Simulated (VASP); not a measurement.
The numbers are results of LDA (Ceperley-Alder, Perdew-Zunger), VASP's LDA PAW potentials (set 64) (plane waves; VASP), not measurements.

The input files of a VASP run:

### INCAR
```
ALGO = Normal
EDIFF = 1E-6
EDIFFG = -0.02
ENCUT = 500
IBRION = 2
ISIF = 3
ISMEAR = 1
LASPH = .True.
LCHARG = .False.
LMAXMIX = 4
LREAL = .False.
LWAVE = .False.
NELM = 100
NSW = 40
PREC = Accurate
PSTRESS = 300
SIGMA = 0.1
SYSTEM = ZrSe2
```

File POSCAR:
```
ZrSe2
1
    1.6939384400    -2.9339883278     0.0000000000
    1.6939384400     2.9339883278     0.0000000000
    0.0000000000     0.0000000000     5.5188198989
Zr Se
1 2
Direct
  0.0000000000   0.0000000000   0.0000000000
  0.3333330000   0.6666670000   0.3020523934
  0.6666670000   0.3333330000   0.6979476066
```

File KPOINTS:
```
Regular mesh
0
gamma
10 10 6
0 0 0
```

POTCAR, in this order: Zr_sv Se (LDA.64 set). Program: vasp_std.

What VASP printed:

File OSZICAR:
```
...
DAV:   3    -0.187843604853E+02    0.64190E+00   -0.36214E+00  3384   0.139E+01    0.356E+00
DAV:   4    -0.188377240811E+02   -0.53364E-01   -0.22789E-01  2888   0.298E+00    0.141E+00
DAV:   5    -0.188602757603E+02   -0.22552E-01   -0.91708E-02  3784   0.186E+00    0.889E-01
DAV:   6    -0.188700218900E+02   -0.97461E-02   -0.22154E-02  3816   0.871E-01    0.280E-01
DAV:   7    -0.188703756902E+02   -0.35380E-03   -0.90663E-04  2840   0.275E-01    0.530E-02
DAV:   8    -0.188703632211E+02    0.12469E-04   -0.79742E-05  3112   0.698E-02    0.236E-02
DAV:   9    -0.188703600100E+02    0.32111E-05   -0.30207E-06  2456   0.140E-02    0.136E-02
DAV:  10    -0.188703594564E+02    0.55358E-06   -0.85794E-06  3224   0.228E-02
   2 F= -.10207023E+02 E0= -.10207127E+02  d E =0.430080E+00
       N       E                     dE             d eps       ncg     rms          rms(c)
DAV:   1    -0.219335129403E+02   -0.30632E+01   -0.55281E+01  2648   0.755E+01    0.170E+01
DAV:   2    -0.209156345726E+02    0.10179E+01   -0.57198E+00  2992   0.220E+01    0.616E+00
DAV:   3    -0.204666266377E+02    0.44901E+00   -0.15277E+00  3368   0.884E+00    0.116E+00
DAV:   4    -0.204828153832E+02   -0.16189E-01   -0.15753E-01  3712   0.221E+00    0.112E+00
DAV:   5    -0.204932628329E+02   -0.10447E-01   -0.13549E-02  3376   0.728E-01    0.667E-01
DAV:   6    -0.205047892336E+02   -0.11526E-01   -0.31113E-02  3848   0.977E-01    0.955E-02
DAV:   7    -0.205049479518E+02   -0.15872E-03   -0.67673E-04  2824   0.218E-01    0.605E-02
DAV:   8    -0.205049785451E+02   -0.30593E-04   -0.11869E-04  3824   0.760E-02    0.157E-02
DAV:   9    -0.205049766899E+02    0.18553E-05   -0.62932E-06  2552   0.181E-02    0.679E-03
DAV:  10    -0.205049766975E+02   -0.76645E-08   -0.85422E-07  1488   0.907E-03
   3 F= -.10726135E+02 E0= -.10726097E+02  d E =-.890326E-01
       N       E                     dE             d eps       ncg     rms          rms(c)
DAV:   1    -0.204860878940E+02    0.18889E-01   -0.15883E-02  2592   0.123E+00    0.288E-01
DAV:   2    -0.204857296033E+02    0.35829E-03   -0.12327E-03  2528   0.354E-01    0.883E-02
DAV:   3    -0.204856249247E+02    0.10468E-03   -0.37982E-04  3360   0.147E-01    0.291E-02
DAV:   4    -0.204856309642E+02   -0.60395E-05   -0.29298E-05  3480   0.286E-02    0.177E-02
DAV:   5    -0.204856352055E+02   -0.42412E-05   -0.10018E-05  3592   0.157E-02    0.635E-03
DAV:   6    -0.204856362282E+02   -0.10228E-05   -0.27327E-06  2528   0.111E-02    0.165E-03
DAV:   7    -0.204856362734E+02   -0.45185E-07   -0.35838E-07  1208   0.516E-03
   4 F= -.10726304E+02 E0= -.10726273E+02  d E =-.892014E-01
       N       E                     dE             d eps       ncg     rms          rms(c)
DAV:   1    -0.204168242877E+02    0.68812E-01   -0.24079E+00  2432   0.122E+01    0.117E+00
DAV:   2    -0.204017650848E+02    0.15059E-01   -0.12127E-01  3024   0.264E+00    0.548E-01
DAV:   3    -0.203951235565E+02    0.66415E-02   -0.20267E-02  3168   0.120E+00    0.403E-01
DAV:   4    -0.203948302640E+02    0.29329E-03   -0.31545E-03  3304   0.330E-01    0.279E-01
DAV:   5    -0.203949181133E+02   -0.87849E-04   -0.37466E-04  3672   0.110E-01    0.108E-01
DAV:   6    -0.203949364828E+02   -0.18369E-04   -0.23982E-04  3808   0.960E-02    0.158E-02
DAV:   7    -0.203949386171E+02   -0.21343E-05   -0.75003E-06  2848   0.223E-02    0.345E-03
DAV:   8    -0.203949386268E+02   -0.97068E-08   -0.79598E-07  1528   0.619E-03
   5 F= -.10756312E+02 E0= -.10756535E+02  d E =-.300078E-01
       N       E                     dE             d eps       ncg     rms          rms(c)
DAV:   1    -0.203446487732E+02    0.50290E-01   -0.60241E-01  2416   0.611E+00    0.583E-01
DAV:   2    -0.203408780011E+02    0.37708E-02   -0.30273E-02  3048   0.133E+00    0.282E-01
DAV:   3    -0.203391873351E+02    0.16907E-02   -0.50864E-03  3144   0.600E-01    0.203E-01
DAV:   4    -0.203391189336E+02    0.68401E-04   -0.83640E-04  3312   0.167E-01    0.138E-01
DAV:   5    -0.203391410736E+02   -0.22140E-04   -0.92912E-05  3736   0.553E-02    0.566E-02
DAV:   6    -0.203391462350E+02   -0.51614E-05   -0.63782E-05  3744   0.486E-02    0.794E-03
DAV:   7    -0.203391467965E+02   -0.56148E-06   -0.19180E-06  2256   0.114E-02
   6 F= -.10760403E+02 E0= -.10760552E+02  d E =-.340990E-01
       N       E                     dE             d eps       ncg     rms          rms(c)
DAV:   1    -0.203354343329E+02    0.37119E-02   -0.24350E-03  2424   0.389E-01    0.366E-02
DAV:   2    -0.203354195958E+02    0.14737E-04   -0.12132E-04  3088   0.838E-02    0.180E-02
DAV:   3    -0.203354129031E+02    0.66926E-05   -0.20176E-05  3160   0.378E-02    0.127E-02
DAV:   4    -0.203354126226E+02    0.28057E-06   -0.32554E-06  2352   0.105E-02
   7 F= -.10760464E+02 E0= -.10760607E+02  d E =-.341599E-01
       N       E                     dE             d eps       ncg     rms          rms(c)
DAV:   1    -0.203317352930E+02    0.36776E-02   -0.22623E-03  2408   0.375E-01    0.349E-02
DAV:   2    -0.203317194076E+02    0.15885E-04   -0.11309E-04  3072   0.816E-02    0.179E-02
DAV:   3    -0.203317128182E+02    0.65894E-05   -0.20230E-05  3208   0.374E-02    0.138E-02
DAV:   4    -0.203317126004E+02    0.21787E-06   -0.30427E-06  2248   0.103E-02
   8 F= -.10760449E+02 E0= -.10760587E+02  d E =-.341454E-01
       N       E                     dE             d eps       ncg     rms          rms(c)
DAV:   1    -0.203385389969E+02   -0.68262E-02   -0.41945E-02  2328   0.169E+00    0.149E-01
DAV:   2    -0.203381250088E+02    0.41399E-03   -0.34157E-03  2848   0.384E-01    0.735E-02
DAV:   3    -0.203380373568E+02    0.87652E-04   -0.23287E-04  2736   0.987E-02    0.354E-02
DAV:   4    -0.203380096716E+02    0.27685E-04   -0.82315E-05  3216   0.707E-02    0.970E-03
DAV:   5    -0.203380098875E+02   -0.21593E-06   -0.50012E-06  2720   0.155E-02
   9 F= -.10760651E+02 E0= -.10760789E+02  d E =-.202319E-03
       N       E                     dE             d eps       ncg     rms          rms(c)
DAV:   1    -0.203377274147E+02    0.28226E-03   -0.93176E-05  2384   0.796E-02    0.732E-03
DAV:   2    -0.203377265973E+02    0.81742E-06   -0.75459E-06  2752   0.183E-02
  10 F= -.10760652E+02 E0= -.10760791E+02  d E =-.203338E-03
       N       E                     dE             d eps       ncg     rms          rms(c)
DAV:   1    -0.203374906029E+02    0.23681E-03   -0.63636E-05  2416   0.651E-02    0.715E-03
DAV:   2    -0.203374896081E+02    0.99473E-06   -0.56968E-06  2440   0.161E-02
  11 F= -.10760652E+02 E0= -.10760791E+02  d E =-.203227E-03
       N       E                     dE             d eps       ncg     rms          rms(c)
DAV:   1    -0.203263753700E+02    0.11115E-01   -0.80330E-03  2576   0.815E-01    0.194E-01
DAV:   2    -0.203262569655E+02    0.11840E-03   -0.45633E-04  2800   0.207E-01    0.676E-02
DAV:   3    -0.203262206281E+02    0.36337E-04   -0.15715E-04  3256   0.944E-02    0.158E-02
DAV:   4    -0.203262232740E+02   -0.26459E-05   -0.10079E-05  2960   0.178E-02    0.835E-03
DAV:   5    -0.203262249220E+02   -0.16480E-05   -0.36343E-06  2528   0.941E-03    0.446E-03
DAV:   6    -0.203262253939E+02   -0.47196E-06   -0.94558E-07  1536   0.638E-03
  12 F= -.10760625E+02 E0= -.10760774E+02  d E =0.272505E-04
       N       E                     dE             d eps       ncg     rms          rms(c)
DAV:   1    -0.203333144183E+02   -0.70895E-02   -0.31247E-03  2592   0.507E-01    0.120E-01
DAV:   2    -0.203332680028E+02    0.46416E-04   -0.17988E-04  2800   0.130E-01    0.422E-02
DAV:   3    -0.203332536602E+02    0.14343E-04   -0.61566E-05  3264   0.589E-02    0.977E-03
DAV:   4    -0.203332546472E+02   -0.98694E-06   -0.38036E-06  2696   0.112E-02
  13 F= -.10760666E+02 E0= -.10760808E+02  d E =-.134663E-04
```

### OUTCAR
```
------------------------ aborting loop because EDIFF is reached ----------------------------------------
  FORCE on cell =-STRESS in cart. coord.  units (eV):
  Direction    XX          YY          ZZ          XY          YZ          ZX
  --------------------------------------------------------------------------------------
  Total        9.5999649      9.5999776      9.5947419      0.0000000      0.0000000     -0.0000000
  in kB      300.8579520    300.8583498    300.6942640      0.0000000      0.0000000     -0.0000000
  external PRESSURE =       0.8035219 kB  Pullay stress =     300.0000000 kB
  volume of cell :       51.12
      direct lattice vectors                 reciprocal lattice vectors
     1.642821501 -2.845452189  0.000000000     0.304354429 -0.175718995  0.000000000
     1.642821501  2.845452189  0.000000000     0.304354429  0.175718995  0.000000000
    -0.000000000 -0.000000000  5.468233701    -0.000000000  0.000000000  0.182874408
  FREE ENERGIE OF THE ION-ELECTRON SYSTEM (eV)
  ---------------------------------------------------
  free  energy   TOTEN  =       -20.3332546472 eV

  energy  without entropy=      -20.3336815995  energy(sigma->0) =      -20.33339696
  enthalpy is  TOTEN    =       -10.7606657985 eV   P V=        9.5725888486

 reached required accuracy - stopping structural energy minimisation
```
(Selected blocks of OUTCAR.)

CONTCAR:
```
ZrSe2
   1.00000000000000
     1.6428215009318079   -2.8454521886195692    0.0000000000000000
     1.6428215009318079    2.8454521886195692    0.0000000000000000
    -0.0000000000000000   -0.0000000000000000    5.4682337009050910
  Zr              Se
     1     2
Direct
     0.0000000000000000    0.0000000000000000    0.0000000000000000
     0.3333330000000032    0.6666669999999968    0.3097851549078191
     0.6666669999999968    0.3333330000000032    0.6902148450921808
```

Energy and stress use the plane-wave basis of the starting cell.

The compound is ZrSe2 in the 1T layered structure. This run relaxes it under an external pressure of 30 GPa. Symmetry was kept, so distortions that lower it aren't found.
